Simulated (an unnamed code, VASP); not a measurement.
# HfO2 in two plane-wave programs, part 2 of 2

Wanted: the spread between two codes on one cell, functional and k mesh. Of the first pair: The structure shown is the start of the unnamed-code relaxation below; VASP solves that cell, so the two are compared at the walk's first step.

VASP 6.6.1 and the unnamed code.

So far. Step 3 (VASP: single point, PBE, start cell, pair 1): The run ends at a pressure of -2.65 GPa, with forces up to 0.20 eV/Å.

## Step 7: VASP: single point, PBE, relaxed atoms in a fixed cell, pair 2

Level of this step: PBE; plane waves and PAW (Hf_pv, O) (VASP).

The same cell, functional and mesh now go to VASP, with its own data sets.

INCAR reads:

```
SYSTEM = HfO2
PREC = Accurate
ENCUT = 520
EDIFF = 1E-06
NELM = 120
ISMEAR = 0
SIGMA = 0.01
LREAL = .FALSE.
ALGO = Normal
GGA = PE
NBANDS = 17
LASPH = .TRUE.
LORBIT = 11
LWAVE = .FALSE.
LCHARG = .FALSE.
ISIF = 2
LDIPOL = .TRUE.
IDIPOL = 3
DIPOL = 0.5 0.5 0.348
LVHAR = .TRUE.
GGA_COMPAT = .FALSE.
EFERMI = MIDGAP
NELMDL = -8
KPAR = 2
```

POSCAR reads:

```
HfO2
1.0
    3.2740523430      0.0000000000      0.0000000000
   -1.6370261715      2.8354125023      0.0000000000
    0.0000000000      0.0000000000     28.7000000000
Hf O
1 2
Direct
    0.3333333333      0.6666666667      0.3484320557
    0.6666666666      0.3333333334      0.3884323138
    0.6666666666      0.3333333334      0.3084317976
```

KPOINTS reads:

```
Automatic mesh
0
Gamma
12 12 1
0 0 0
```

Potentials, in the order of the species: Hf_pv and O (PBE family, release 64).

Run with:

```console
mpirun -np 2 vasp_std
```

Numbers of over 12 decimals in the logs are rounded to 6 here.

What it wrote:

```text
[... set-up lines as in an earlier step ...]
 entering main loop
       N       E                     dE             d eps       ncg     rms          rms(c)
DAV:   1     0.141066563333E+03    0.14107E+03   -0.10133E+04   798   0.950E+02
DAV:   2    -0.109736238095E+02   -0.15204E+03   -0.14705E+03   887   0.207E+02
DAV:   3    -0.335799829129E+02   -0.22606E+02   -0.22540E+02   785   0.826E+01
DAV:   4    -0.339907499773E+02   -0.41077E+00   -0.40989E+00  1036   0.124E+01
[...]
DAV:  22    -0.278076719226E+02   -0.45732E-05   -0.10871E-07   581   0.125E-03    0.253E-04
DAV:  23    -0.278076758867E+02   -0.39641E-05   -0.11793E-07   509   0.968E-04    0.184E-03
DAV:  24    -0.278076768721E+02   -0.98546E-06   -0.17174E-08   485   0.533E-04
   1 F= -.27807677E+02 E0= -.27807677E+02  d E =0.000000E+00
```

From OUTCAR (step 7):

```text
  Total       -6.3453113     -6.3453113     -0.3457662      0.0000000      0.0000000      0.0000000
  in kB      -38.1574860    -38.1574860     -2.0792627      0.0000000      0.0000000      0.0000000
  external PRESSURE =     -26.1314116 kB  Pullay stress =       0.0000000 kB

 POSITION                                       TOTAL-FORCE (eV/Angst)
 -----------------------------------------------------------------------------------
     -0.00000      1.89028     10.00000        -0.000000     -0.000000      0.000000
      1.63703      0.94514     11.14801         0.000000      0.000000     -0.129427
      1.63703      0.94514      8.85199         0.000000      0.000000      0.129427
 -----------------------------------------------------------------------------------
    total drift:                                0.000001     -0.000000      0.000052

  FREE ENERGIE OF THE ION-ELECTRON SYSTEM (eV)
  ---------------------------------------------------
  free  energy   TOTEN  =       -27.8076768721 eV

  energy  without entropy=      -27.8076768721  energy(sigma->0) =      -27.80767687

[... 2 parts as in an earlier step ...]

[... 1 further part left out ...]
[key lines of the parts left out:]
E-fermi :  -5.3320
```

The run ends at a pressure of -2.61 GPa, with forces up to 0.13 eV/Å.

## Step 8: Differences

What differs besides the data sets and the points named for the pairs above, as far as they apply: the data sets hold 38 valence electrons in the unnamed code (on its PAW soft_1 files) and 22 in VASP. Total energies have different zeros and are not compared.

Compared:

| quantity | unnamed code | VASP | difference |
| --- | --- | --- | --- |
| gap on the k mesh (eV) | 1.642 | 1.604 | +0.038 |

Forces (eV/Å; atoms numbered as in POSCAR):

| atom | unnamed code x, y, z | VASP x, y, z |
| --- | --- | --- |
| Hf1 | 0.000, 0.000, 0.000 | 0.000, 0.000, 0.000 |
| O2 | 0.000, 0.000, 0.000 | 0.000, 0.000, -0.129 |
| O3 | 0.000, 0.000, 0.000 | 0.000, 0.000, 0.129 |

The forces differ by 61 meV/Å r.m.s., where the r.m.s. force is 0.000 eV/Å in the unnamed code and 0.061 eV/Å in VASP: the atoms lie near their places of rest in the unnamed code, so a percentage would say little (all taken over all components). A gap on the mesh is an upper bound, since the band edges may lie between its points; neither run holds spin-orbit coupling, which can move the band edges of a compound of Hf. Where the cell holds vacuum, a pressure given here is an average over it and none of the material.

## Step 9: unnamed code: relaxation, PBE

This run makes the geometry at which the two programs are then compared.

The structure compared here is the end of the unnamed-code relaxation.

input.yaml reads:

```yaml
crystal:
  lattice:
    - [3.1181450886, 0.0, 0.0]
    - [-1.5590725443, 2.7544007166, 0.0]
    - [0.0, 0.0, 28.7]
  atoms:
    - { symbol: Hf, position: [0.3334790236, 0.6669580471, 0.3484320557] }
    - { symbol: O, position: [0.6665938215, 0.3331876431, 0.3889541712] }
    - { symbol: O, position: [0.6665938215, 0.3331876431, 0.3079099403] }
  periodic: [true, true, false]
kpoints:
  mp_grid: { grid: [12, 12, 1] }
hamiltonian:
  xc: pbe
  pseudopotentials: { kind: paw, paw: { folder: soft_1 } }
scf:
  occupations: { method: fixed }
output:
  forces: true
  stress: true
  eigenvalues: true
relax:
  adjacent_minimum: "off"
  f_tol: 0.001
  max_steps: 60
```

Run with:

```console
dft run input.yaml --threads 4 --pin off --max-ram 16384MiB --backend cpu --events-out ev --progress --plain --runs-dir out
```

What it wrote:

```text
[...]
Crystal: 3 atoms, lattice volume = 246.493 Å³
Basis set: ecut = 420 eV, 4795 PW (Γ), exchange–correlation on 48×48×384 points (8 copies of the dense FFT grid, shifted against one another)
Bands: 23, of which v1, the nominal top of the filled ones, is band 19 counted from 1 (18 counted from 0)
Symmetry: 4 space group operations
[...]
--- Relaxed structure (4 steps of the walk, 4 accepted, 0 SCFs on fresh bases) ---
  F+E_penalty+E_count = -16860.19067562 eV   max|allowed force component| = 2.661e-4 eV/Å
  cell:  # Å, volume = 246.4934 Å³
    - [3.1181450886, 0.0, 0.0]
    - [-1.5590725443, 2.7544007166, 0.0]
    - [0.0, 0.0, 28.7]
  atoms:
    - { symbol: Hf, position: [0.333485, 0.666971, 0.348432] }
    - { symbol: O, position: [0.666591, 0.333181, 0.388880] }
    - { symbol: O, position: [0.666591, 0.333181, 0.307984] }
[key lines of the parts left out:]
SCF converged after 4 iterations
Free energy (F): -16860.190676 eV
Fermi energy:    -8.046597 eV
P = ½ c Tr σ = -2.3316 N/m
```

Wall time 22 s (4 threads of Arm Neoverse V2, shared host); peak memory 0.63 GiB.

## Step 10: VASP: single point, PBE, relaxed atoms in a fixed cell, pair 3

The same cell, functional and mesh now go to VASP, with its own data sets.

INCAR is that of step 7.

POSCAR reads:

```
HfO2
1.0
    3.1181450886      0.0000000000      0.0000000000
   -1.5590725443      2.7544007166      0.0000000000
    0.0000000000      0.0000000000     28.7000000000
Hf O
1 2
Direct
    0.3334853153      0.6669706305      0.3484320557
    0.6665906758      0.3331813514      0.3888802902
    0.6665906758      0.3331813514      0.3079838211
```

KPOINTS is that of step 7.

Run with:

```console
mpirun -np 2 vasp_std
```

What it wrote:

```text
[... set-up lines as in an earlier step ...]
 entering main loop
       N       E                     dE             d eps       ncg     rms          rms(c)
DAV:   1     0.143813696576E+03    0.14381E+03   -0.10245E+04  1814   0.956E+02
DAV:   2    -0.129847225420E+02   -0.15680E+03   -0.14999E+03  2023   0.215E+02
DAV:   3    -0.334551812144E+02   -0.20470E+02   -0.20231E+02  1816   0.811E+01
DAV:   4    -0.338038461450E+02   -0.34866E+00   -0.34759E+00  2240   0.116E+01
[...]
DAV:  23    -0.281154691844E+02   -0.52364E-05   -0.21090E-07  1511   0.113E-03    0.318E-04
DAV:  24    -0.281154705768E+02   -0.13924E-05   -0.22525E-08  1310   0.462E-04    0.170E-04
DAV:  25    -0.281154715425E+02   -0.96567E-06   -0.20051E-08  1317   0.376E-04
   1 F= -.28115472E+02 E0= -.28115472E+02  d E =0.000000E+00
```

From OUTCAR (step 10):

```text
  Total       -1.2947347     -2.2348351     -0.3973500      0.0000000      0.0000000      0.0000000
  in kB       -8.4156183    -14.5261566     -2.5827270      0.0000000      0.0000000      0.0000000
  external PRESSURE =      -8.5081673 kB  Pullay stress =       0.0000000 kB

 POSITION                                       TOTAL-FORCE (eV/Angst)
 -----------------------------------------------------------------------------------
      0.00000      1.83710     10.00000        -0.000000     -0.008126      0.000000
      1.55907      0.91771     11.16086         0.000000      0.004063     -0.149906
      1.55907      0.91771      8.83914         0.000000      0.004063      0.149906
 -----------------------------------------------------------------------------------
    total drift:                               -0.000001     -0.000061      0.000046

  FREE ENERGIE OF THE ION-ELECTRON SYSTEM (eV)
  ---------------------------------------------------
  free  energy   TOTEN  =       -28.1154715425 eV

  energy  without entropy=      -28.1154715425  energy(sigma->0) =      -28.11547154

[... 3 further parts left out ...]
[key lines of the parts left out:]
E-fermi :  -5.4656
```

The run ends at a pressure of -0.85 GPa, with forces up to 0.15 eV/Å.

## Step 11: Differences

What differs besides the data sets and the points named for the pairs above, as far as they apply: the data sets hold 38 valence electrons in the unnamed code (on its PAW soft_1 files) and 22 in VASP. Total energies have different zeros and are not compared.

Compared:

| quantity | unnamed code | VASP | difference |
| --- | --- | --- | --- |
| gap on the k mesh (eV) | 1.961 | 1.925 | +0.036 |

Forces (eV/Å; atoms numbered as in POSCAR):

| atom | unnamed code x, y, z | VASP x, y, z |
| --- | --- | --- |
| Hf1 | 0.000, 0.000, 0.000 | 0.000, -0.008, 0.000 |
| O2 | 0.000, 0.000, 0.000 | 0.000, 0.004, -0.150 |
| O3 | 0.000, 0.000, 0.000 | 0.000, 0.004, 0.150 |

The forces differ by 71 meV/Å r.m.s., where the r.m.s. force is 0.000 eV/Å in the unnamed code and 0.071 eV/Å in VASP: the atoms lie near their places of rest in the unnamed code, so a percentage would say little (all taken over all components). A gap on the mesh is an upper bound, since the band edges may lie between its points; neither run holds spin-orbit coupling, which can move the band edges of a compound of Hf. Where the cell holds vacuum, a pressure given here is an average over it and none of the material.

## Step 12: Summary of results

| Item | Value |
| --- | --- |
| r.m.s. force difference (single point, PBE, start cell, pair 1) | 61 meV/Å |
| r.m.s. force difference (single point, PBE, relaxed atoms in a fixed cell, pair 2) | 61 meV/Å |
| r.m.s. force difference (single point, PBE, relaxed atoms in a fixed cell, pair 3) | 71 meV/Å |

The r.m.s. force difference is 71 meV/Å (single point, PBE, relaxed atoms in a fixed cell, pair 3), beyond the 12 meV/Å picked in this series as the mark of a large difference. The data sets hold unlike numbers of valence electrons (38 in the unnamed code and 22 in VASP), so part of the differences may come from the potentials. Single point, PBE, start cell, pair 1, VASP with the data sets Hf_sv and O: r.m.s. force difference goes from 61 to 38 meV/Å. What causes the difference of the single point, PBE, relaxed atoms in a fixed cell, pair 2 pair stays open here. What causes the difference of the single point, PBE, relaxed atoms in a fixed cell, pair 3 pair stays open here. 13 further pairs of this series are not shown here. How closely two codes agree says nothing of how well the functional describes the real material.

[Lines on the potential files, build, host, timing and source positions are cut from VASP's logs without a mark.]

[Logs are printed without paths, hosts, clocks, repeated set-up lines and the standing remarks that a program may print on its own settings, such as how far it seeks lower states.]

[Hosts, paths, dates, database ids (printed as entryN), source tags and the programs' standing remarks are cut or masked in the printed files.]

[VASP runs that did not converge can be left out without a line of their own.]
